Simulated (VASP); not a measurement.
Calculation: PBE GGA, VASP's PBE PAW potentials (set 64) (plane waves; VASP).

Input for VASP

**KPOINTS**
```
Automatic mesh
0
Gamma
1 1 1
0 0 0
```

File POSCAR:
```
Ga36HN36
1.0
  4.8683178927  -8.4321738171   0.0000000000
  4.8683178927   8.4321738171   0.0000000000
  0.0000000000   0.0000000000  10.5562839806
Ga N H
36 36 1
Cartesian
  1.6227710081  -0.9369072650   2.6390709951
  1.6227710081   0.9369072650   0.0000000000
  1.6386758027  -0.9501879388   7.9494941019
  1.6653736580   0.9026473428   5.3119220990
  3.2455420163   1.8738145300   2.6390709951
  3.2455468846   3.7476374921   0.0000000000
  3.2932077167   1.9245171911   7.9558278723
  3.2455468846   3.7476374921   5.2781419903
  4.8683178927   4.6845447571   2.6390709951
  4.8683178927   6.5583592871   0.0000000000
  4.8683178927   4.6845447571   7.9172129854
  4.8683178927   6.5583592871   5.2781419903
  3.2455468846  -3.7476374921   2.6390709951
  3.2455420163  -1.8738145300   0.0000000000
  3.2455468846  -3.7476374921   7.9172129854
  3.2238098452  -1.8732580065   5.2451219340
  4.8683178927  -0.9369156972   2.6390709951
  4.8683178927   0.9369156972   0.0000000000
  4.8180622471  -0.9414943675   7.9537905094
  4.8889352190   0.8934141124   5.2574200048
  6.4910937691   1.8738145300   2.6390709951
  6.4910889008   3.7476374921   0.0000000000
  6.4910937691   1.8738145300   7.9172129854
  6.4910889008   3.7476374921   5.2781419903
  4.8683178927  -6.5583592871   2.6390709951
  4.8683178927  -4.6845447571   0.0000000000
  4.8683178927  -6.5583592871   7.9172129854
  4.8683178927  -4.6845447571   5.2781419903
  6.4910889008  -3.7476374921   2.6390709951
  6.4910937691  -1.8738145300   0.0000000000
  6.4910889008  -3.7476374921   7.9172129854
  6.4910937691  -1.8738145300   5.2781419903
  8.1138647773  -0.9369072650   2.6390709951
  8.1138647773   0.9369072650   0.0000000000
  8.1138647773  -0.9369072650   7.9172129854
  8.1138647773   0.9369072650   5.2781419903
  1.6599162736  -0.9010536619   4.5861670191
  1.6227710081   0.9369072650   1.9898595303
  1.6227710081  -0.9369072650   9.9070725158
  1.6291387679   0.9653742838   7.2674103687
  3.2235372194   1.9155031973   4.5895028048
  3.2455468846   3.7476374921   1.9898595303
  3.2455420163   1.8738145300   9.9070725158
  3.2455468846   3.7476374921   7.2680015206
  4.8683178927   4.6845447571   4.6289305255
  4.8683178927   6.5583592871   1.9898595303
  4.8683178927   4.6845447571   9.9070725158
  4.8683178927   6.5583592871   7.2680015206
  3.2455468846  -3.7476374921   4.6289305255
  3.2455420163  -1.8738145300   1.9898595303
  3.2455468846  -3.7476374921   9.9070725158
  3.2736711570  -1.8569839110   7.2745675293
  4.8535230746  -0.9769432263   4.6779222394
  4.8683178927   0.9369156972   1.9898595303
  4.8683178927  -0.9369156972   9.9070725158
  4.9122495934   0.9329525755   7.2215116460
  6.4910937691   1.8738145300   4.6289305255
  6.4910889008   3.7476374921   1.9898595303
  6.4910937691   1.8738145300   9.9070725158
  6.4910889008   3.7476374921   7.2680015206
  4.8683178927  -6.5583592871   4.6289305255
  4.8683178927  -4.6845447571   1.9898595303
  4.8683178927  -6.5583592871   9.9070725158
  4.8683178927  -4.6845447571   7.2680015206
  6.4910889008  -3.7476374921   4.6289305255
  6.4910937691  -1.8738145300   1.9898595303
  6.4910889008  -3.7476374921   9.9070725158
  6.4910937691  -1.8738145300   7.2680015206
  8.1138647773  -0.9369072650   4.6289305255
  8.1138647773   0.9369072650   1.9898595303
  8.1138647773  -0.9369072650   9.9070725158
  8.1138647773   0.9369072650   7.2680015206
  3.2216483120   0.0198156085   6.3562341607
```

**INCAR**
```
! general
SYSTEM   =  Ga36HN36
PREC     =  Normal
ENCUT    =  400
LREAL    =  Auto
LASPH    =  .TRUE.
ISYM     =  0
NELECT   =  292.0

! electronic loop
EDIFF    =  1E-5
NELM     =  100
NELMIN   =  4
ALGO     =  Fast
LMAXMIX  =  4

! smearing
ISMEAR   =  0
SIGMA    =  0.05

! functional
GGA      =  PE

! ions
IBRION   =  2
NSW      =  60
ISIF     =  2
EDIFFG   =  -0.03

! output
LWAVE    =  .TRUE.
LCHARG   =  .FALSE.
```

POTCAR, in this order: Ga N H (PBE.64 set). Program: vasp_gam.

What VASP printed:

OSZICAR:
```
...
  11 F= -.42141597E+03 E0= -.42141597E+03  d E =-.208360E-01
       N       E                     dE             d eps       ncg     rms          rms(c)
DAV:   1    -0.421418479225E+03   -0.25130E-02   -0.12925E+00   368   0.286E+00    0.233E-01
RMM:   2    -0.421420307986E+03   -0.18288E-02   -0.23602E-02   368   0.336E-01    0.108E-01
RMM:   3    -0.421420469751E+03   -0.16177E-03   -0.37387E-03   396   0.122E-01    0.710E-02
RMM:   4    -0.421420385577E+03    0.84174E-04   -0.66003E-04   371   0.549E-02    0.205E-02
RMM:   5    -0.421420393555E+03   -0.79776E-05   -0.13974E-04   400   0.236E-02    0.118E-02
RMM:   6    -0.421420394319E+03   -0.76366E-06   -0.46506E-05   289   0.125E-02
  12 F= -.42142039E+03 E0= -.42142039E+03  d E =-.442918E-02
       N       E                     dE             d eps       ncg     rms          rms(c)
DAV:   1    -0.421420425333E+03   -0.31779E-04   -0.12785E-02   432   0.286E-01    0.232E-02
RMM:   2    -0.421420443380E+03   -0.18046E-04   -0.25029E-04   368   0.349E-02    0.110E-02
RMM:   3    -0.421420443924E+03   -0.54407E-06   -0.32957E-05   267   0.122E-02    0.739E-03
RMM:   4    -0.421420442684E+03    0.12395E-05   -0.65940E-06   222   0.563E-03
  13 F= -.42142044E+03 E0= -.42142044E+03  d E =-.447755E-02
       N       E                     dE             d eps       ncg     rms          rms(c)
DAV:   1    -0.421421338903E+03   -0.89498E-03   -0.45043E-01   368   0.170E+00    0.127E-01
RMM:   2    -0.421421945454E+03   -0.60655E-03   -0.78303E-03   368   0.194E-01    0.581E-02
RMM:   3    -0.421422012846E+03   -0.67393E-04   -0.13002E-03   404   0.720E-02    0.410E-02
RMM:   4    -0.421421982986E+03    0.29860E-04   -0.21348E-04   372   0.316E-02    0.120E-02
RMM:   5    -0.421421984640E+03   -0.16536E-05   -0.41010E-05   263   0.136E-02
  14 F= -.42142198E+03 E0= -.42142198E+03  d E =-.154196E-02
       N       E                     dE             d eps       ncg     rms          rms(c)
DAV:   1    -0.421421986870E+03   -0.38841E-05   -0.80703E-04   440   0.720E-02    0.548E-03
RMM:   2    -0.421421987314E+03   -0.44320E-06   -0.11748E-05   220   0.770E-03    0.268E-03
RMM:   3    -0.421421987222E+03    0.91670E-07   -0.14704E-06   192   0.285E-03    0.131E-03
RMM:   4    -0.421421987189E+03    0.32629E-07   -0.35916E-07   107   0.153E-03
  15 F= -.42142199E+03 E0= -.42142199E+03  d E =-.154450E-02
       N       E                     dE             d eps       ncg     rms          rms(c)
DAV:   1    -0.421422660330E+03   -0.67311E-03   -0.31588E-01   368   0.142E+00    0.947E-02
RMM:   2    -0.421423050199E+03   -0.38987E-03   -0.51104E-03   368   0.154E-01    0.424E-02
RMM:   3    -0.421423101348E+03   -0.51149E-04   -0.88535E-04   401   0.586E-02    0.314E-02
RMM:   4    -0.421423082792E+03    0.18556E-04   -0.12805E-04   371   0.248E-02    0.954E-03
RMM:   5    -0.421423083871E+03   -0.10784E-05   -0.29043E-05   242   0.114E-02
  16 F= -.42142308E+03 E0= -.42142308E+03  d E =-.109668E-02
       N       E                     dE             d eps       ncg     rms          rms(c)
DAV:   1    -0.421423090754E+03   -0.79618E-05   -0.20872E-02   432   0.365E-01    0.250E-02
RMM:   2    -0.421423119849E+03   -0.29095E-04   -0.36533E-04   369   0.413E-02    0.117E-02
RMM:   3    -0.421423123425E+03   -0.35763E-05   -0.60893E-05   300   0.158E-02    0.857E-03
RMM:   4    -0.421423122266E+03    0.11589E-05   -0.10414E-05   222   0.708E-03
  17 F= -.42142312E+03 E0= -.42142312E+03  d E =-.113508E-02
       N       E                     dE             d eps       ncg     rms          rms(c)
DAV:   1    -0.421423256244E+03   -0.13282E-03   -0.23332E-01   368   0.123E+00    0.874E-02
RMM:   2    -0.421423558281E+03   -0.30204E-03   -0.38900E-03   368   0.137E-01    0.395E-02
RMM:   3    -0.421423596785E+03   -0.38504E-04   -0.67079E-04   404   0.520E-02    0.280E-02
RMM:   4    -0.421423582901E+03    0.13884E-04   -0.99413E-05   369   0.219E-02    0.876E-03
RMM:   5    -0.421423583731E+03   -0.82987E-06   -0.21027E-05   234   0.996E-03
  18 F= -.42142358E+03 E0= -.42142358E+03  d E =-.461465E-03
       N       E                     dE             d eps       ncg     rms          rms(c)
DAV:   1    -0.421423594901E+03   -0.12000E-04   -0.50613E-03   424   0.181E-01    0.124E-02
RMM:   2    -0.421423600236E+03   -0.53344E-05   -0.75727E-05   320   0.191E-02    0.544E-03
RMM:   3    -0.421423600600E+03   -0.36482E-06   -0.10557E-05   218   0.712E-03    0.354E-03
RMM:   4    -0.421423600386E+03    0.21486E-06   -0.19753E-06   196   0.302E-03
  19 F= -.42142360E+03 E0= -.42142360E+03  d E =-.478119E-03
       N       E                     dE             d eps       ncg     rms          rms(c)
DAV:   1    -0.421423507955E+03    0.92645E-04   -0.14531E-01   368   0.970E-01    0.732E-02
RMM:   2    -0.421423717425E+03   -0.20947E-03   -0.26218E-03   368   0.113E-01    0.335E-02
RMM:   3    -0.421423741791E+03   -0.24366E-04   -0.43078E-04   404   0.417E-02    0.227E-02
RMM:   4    -0.421423732658E+03    0.91334E-05   -0.65000E-05   358   0.178E-02
  20 F= -.42142373E+03 E0= -.42142373E+03  d E =-.132273E-03
       N       E                     dE             d eps       ncg     rms          rms(c)
DAV:   1    -0.421423780806E+03   -0.39015E-04   -0.24961E-02   368   0.403E-01    0.293E-02
RMM:   2    -0.421423814519E+03   -0.33713E-04   -0.43022E-04   368   0.456E-02    0.132E-02
RMM:   3    -0.421423817017E+03   -0.24975E-05   -0.61689E-05   302   0.163E-02    0.833E-03
RMM:   4    -0.421423815528E+03    0.14884E-05   -0.95734E-06   215   0.696E-03
  21 F= -.42142382E+03 E0= -.42142382E+03  d E =-.215143E-03
       N       E                     dE             d eps       ncg     rms          rms(c)
DAV:   1    -0.421423787488E+03    0.29529E-04   -0.51562E-02   368   0.579E-01    0.444E-02
RMM:   2    -0.421423865740E+03   -0.78253E-04   -0.98058E-04   368   0.681E-02    0.197E-02
RMM:   3    -0.421423872432E+03   -0.66914E-05   -0.14706E-04   366   0.247E-02    0.133E-02
RMM:   4    -0.421423868935E+03    0.34968E-05   -0.24576E-05   236   0.108E-02
  22 F= -.42142387E+03 E0= -.42142387E+03  d E =-.534068E-04
       N       E                     dE             d eps       ncg     rms          rms(c)
DAV:   1    -0.421423905928E+03   -0.33496E-04   -0.75084E-03   368   0.221E-01    0.164E-02
RMM:   2    -0.421423916521E+03   -0.10593E-04   -0.13596E-04   367   0.254E-02    0.710E-03
RMM:   3    -0.421423916900E+03   -0.37988E-06   -0.16848E-05   216   0.892E-03    0.450E-03
RMM:   4    -0.421423916501E+03    0.39978E-06   -0.34068E-06   195   0.395E-03
  23 F= -.42142392E+03 E0= -.42142392E+03  d E =-.100972E-03
       N       E                     dE             d eps       ncg     rms          rms(c)
DAV:   1    -0.421423918091E+03   -0.11907E-05   -0.24437E-02   368   0.399E-01    0.296E-02
RMM:   2    -0.421423955388E+03   -0.37296E-04   -0.45213E-04   368   0.461E-02    0.128E-02
RMM:   3    -0.421423959030E+03   -0.36422E-05   -0.67472E-05   308   0.169E-02    0.880E-03
RMM:   4    -0.421423957556E+03    0.14737E-05   -0.11050E-05   222   0.739E-03
  24 F= -.42142396E+03 E0= -.42142396E+03  d E =-.410555E-04
       N       E                     dE             d eps       ncg     rms          rms(c)
DAV:   1    -0.421423975286E+03   -0.16257E-04   -0.36373E-03   384   0.154E-01    0.111E-02
RMM:   2    -0.421423980576E+03   -0.52897E-05   -0.64916E-05   304   0.174E-02    0.472E-03
RMM:   3    -0.421423980874E+03   -0.29759E-06   -0.79531E-06   195   0.620E-03    0.316E-03
RMM:   4    -0.421423980665E+03    0.20844E-06   -0.14047E-06   170   0.269E-03
  25 F= -.42142398E+03 E0= -.42142398E+03  d E =-.641646E-04
```

OUTCAR:
```
------------------------ aborting loop because EDIFF is reached ----------------------------------------
  FORCE on cell =-STRESS in cart. coord.  units (eV):
  Direction    XX          YY          ZZ          XY          YZ          ZX
  --------------------------------------------------------------------------------------
  Total       29.5384646     29.7979879     26.2762010      0.0424780      0.0315145     -0.0001402
  in kB       54.6058232     55.0855871     48.5750904      0.0785263      0.0582588     -0.0002593
  external PRESSURE =      52.7555002 kB  Pullay stress =       0.0000000 kB
  volume of cell :      866.68
      direct lattice vectors                 reciprocal lattice vectors
     4.868317893 -8.432173817  0.000000000     0.102704879 -0.059296690  0.000000000
     4.868317893  8.432173817  0.000000000     0.102704879  0.059296690  0.000000000
     0.000000000  0.000000000 10.556283981     0.000000000  0.000000000  0.094730305
  FREE ENERGIE OF THE ION-ELECTRON SYSTEM (eV)
  ---------------------------------------------------
  free  energy   TOTEN  =      -421.4239806653 eV

  energy  without entropy=     -421.4239806653  energy(sigma->0) =     -421.42398067

 reached required accuracy - stopping structural energy minimisation
```
(Selected blocks of OUTCAR.)

CONTCAR:
```
Ga36HN36
   1.00000000000000
     4.8683178927000004   -8.4321738171000007    0.0000000000000000
     4.8683178927000004    8.4321738171000007    0.0000000000000000
     0.0000000000000000    0.0000000000000000   10.5562839805999999
  Ga              N               H
    36    36     1
Direct
     0.2216456514200323    0.1098730114117624    0.2480842087609708
     0.1106133100785601    0.2220996333092688    0.9998281981524695
     0.2228823374844433    0.1125594512265399    0.7502307751445702
     0.1259500809851556    0.2299245237056250    0.5043568829714855
     0.2216750111651215    0.4455262669358009    0.2480899269870723
     0.1108363243069321    0.5559440144764205    0.9991914494837670
     0.2228143813812185    0.4441838105218327    0.7503260828353294
     0.1104302700678126    0.5567465547797013    0.4992664804004062
     0.2219966085316525    0.7778044337032478    0.2504354167742512
     0.1108844316696651    0.8884467498234205    0.9992380006450176
     0.2224598559063143    0.7781473519510359    0.7494628925678138
     0.1104388357398765    0.8875866037066689    0.4993397747249823
     0.5551791151056272    0.1117680189157698    0.2539695581408088
     0.4447126862180846    0.2220257387720733    0.9998266500385031
     0.5570712226784491    0.1098503058148659    0.7518308016313675
     0.4375385700635878    0.2295604778376079    0.5042777165822732
     0.5570798708542972    0.4452454331477053    0.2480899276723882
     0.4447858056447151    0.5562903078800979    0.9997792579283333
     0.5544331454989746    0.4440213226464910    0.7502546306012433
     0.4373150029364651    0.5412327580466828    0.5044078929478938
     0.5552522245631447    0.7767757806677359    0.2540752476375917
     0.4445454924709947    0.8890041563629344    0.0024462743756059
     0.5569777677160060    0.7807133269245783    0.7517606307041081
     0.4458378268108349    0.8896508263119389    0.4999359745298624
     0.8903863868238864    0.1119976730132047    0.2540426821987706
     0.7777812312560927    0.2222460868997653    0.0024112658015644
     0.8861410213006080    0.1099894558862169    0.7518099430916082
     0.7775286602401441    0.2213560509149897    0.4998685035401639
     0.8891211564193514    0.4449326154827982    0.2503914816527898
     0.7783188639805331    0.5558784182965437    0.9992099414700358
     0.8888013266469313    0.4445470792697745    0.7494310418975176
     0.7794826809905200    0.5565673501354916    0.4992749335839342
     0.8891745010414085    0.7777759051527701    0.2504564288821095
     0.7777646169724293    0.8889713209038655    0.0024342976663794
     0.8888485559448047    0.7781407678750099    0.7494533847993429
     0.7774592221271208    0.8898178790251781    0.4999680779347432
     0.2180585467930184    0.1026595568512389    0.4330626404303553
     0.1110087487299194    0.2223524421073254    0.1876697886103346
     0.2221080835464227    0.1110055940147760    0.9387395753581321
     0.1058035661394005    0.2198382575849168    0.6936684469761505
     0.2180347746702528    0.4492301323320911    0.4330100416558031
     0.1104009110586481    0.5565253573349438    0.1864186513431482
     0.2221257371716173    0.4446924491848814    0.9387943700902052
     0.1113400814840497    0.5556349262923445    0.6881162006353418
     0.2224938635893922    0.7781749276050427    0.4382879158537825
     0.1104185860410205    0.8875213468494914    0.1864703927337281
     0.2228965333923457    0.7782258618756790    0.9378184134505463
     0.1114089197674818    0.8896373598179677    0.6881597880073247
     0.5535724563274562    0.1135251065146069    0.4417046635048804
     0.4447437984051740    0.2221117427637151    0.1876490102786045
     0.5562963889102748    0.1104738330621691    0.9403011162085637
     0.4472423075254558    0.2197139359519815    0.6935731471193316
     0.5643948160458668    0.4489647228532281    0.4330799621447008
     0.4447888289060855    0.5560738450245896    0.1876344918129100
     0.5557366526972597    0.4446123669880388    0.9387543928796398
     0.4471641906378558    0.5610952928820570    0.6936844442529561
     0.5534676019480052    0.7733388430982236    0.4418076907446528
     0.4447398731555334    0.8890107609468330    0.1905888208923809
     0.5563415551776679    0.7793474568083150    0.9402437741444825
     0.4445776297252918    0.8891138785517474    0.6889600876300536
     0.8938090380234407    0.1137176731523174    0.4417585409728285
     0.7778741224309963    0.2221843025171436    0.1905443896789914
     0.8875130798406238    0.1105019934384389    0.9402778864295986
     0.7778456668048260    0.2224500299157043    0.6889167442058163
     0.8890006856729805    0.4446720895155956    0.4382329779889149
     0.7793645938719385    0.5564727285145507    0.1864322910730287
     0.8885581594507324    0.4439020604549831    0.9378026738091645
     0.7773330164147764    0.5556038581881307    0.6881529757751359
     0.8890300348066648    0.7780155129857191    0.4383040221652864
     0.7779065404802610    0.8892337683350052    0.1905732554931686
     0.8885940371013926    0.7781802447291544    0.9378135896638182
     0.7778079016505639    0.8892209684113036    0.6889670647779258
     0.3334126185634969    0.3335813108103243    0.5662041264511594
```

OUTCAR:
```
 val. band max:        4.4265263465   @ k =   0.0000   0.0000   0.0000

 cond. band min:       6.4865368658   @ k =   0.0000   0.0000   0.0000


 Fermi energy:         4.6986567637

 k-point     1 :       0.0000    0.0000    0.0000
  band No.  band energies     occupation
      1     -12.8968      2.00000
      2     -12.0395      2.00000
      3     -11.9947      2.00000
      4     -11.6339      2.00000
      5     -11.6337      2.00000
      6     -11.6180      2.00000
      7     -11.5939      2.00000
      8     -11.5823      2.00000
      9     -11.5820      2.00000
     10     -10.9669      2.00000
     11     -10.9647      2.00000
     12     -10.9645      2.00000
     13     -10.9487      2.00000
     14     -10.9484      2.00000
     15     -10.9374      2.00000
     16     -10.9370      2.00000
     17     -10.9359      2.00000
     18     -10.9161      2.00000
     19     -10.8764      2.00000
     20     -10.8447      2.00000
     21     -10.8441      2.00000
     22     -10.6750      2.00000
     23     -10.2578      2.00000
     24     -10.2572      2.00000
     25     -10.2230      2.00000
     26     -10.2228      2.00000
     27     -10.1762      2.00000
     28     -10.1758      2.00000
     29     -10.1134      2.00000
     30     -10.1125      2.00000
     31     -10.0569      2.00000
     32     -10.0401      2.00000
     33     -10.0392      2.00000
     34     -10.0125      2.00000
     35      -9.9900      2.00000
     36      -9.9895      2.00000
     37      -4.2300      2.00000
     38      -3.5696      2.00000
     39      -3.3454      2.00000
     40      -3.3450      2.00000
     41      -3.3161      2.00000
     42      -3.3157      2.00000
     43      -3.1464      2.00000
     44      -3.1457      2.00000
     45      -3.1216      2.00000
     46      -3.0829      2.00000
     47      -3.0826      2.00000
     48      -3.0248      2.00000
     49      -2.8087      2.00000
     50      -2.7994      2.00000
     51      -2.7993      2.00000
...
```

At this cut-off the stress carries a Pulay error, which pulls relaxed volumes low. The cell is charged, with a uniform compensating background. Its total energy and pressure therefore depend on the arbitrary zero of the average potential, so the large pressure printed here isn't a physical pressure of the crystal or the defect. The supercell is sampled at Γ alone, which is coarse: total energies, pressure and levels can be off, energies of defects by several tenths of an eV.

The cell is a supercell with a defect, built from GaN (wurtzite): H_i, charge -3. This is no localised charge state of the defect: hydrogen takes up one extra electron (H⁻), and the other two fill the bottom of GaN's conduction band. The "val. band max" that VASP prints is this filled conduction-band level, so the printed band edges don't give GaN's gap. The run is not spin-polarised, so no state with unpaired spins was tried.
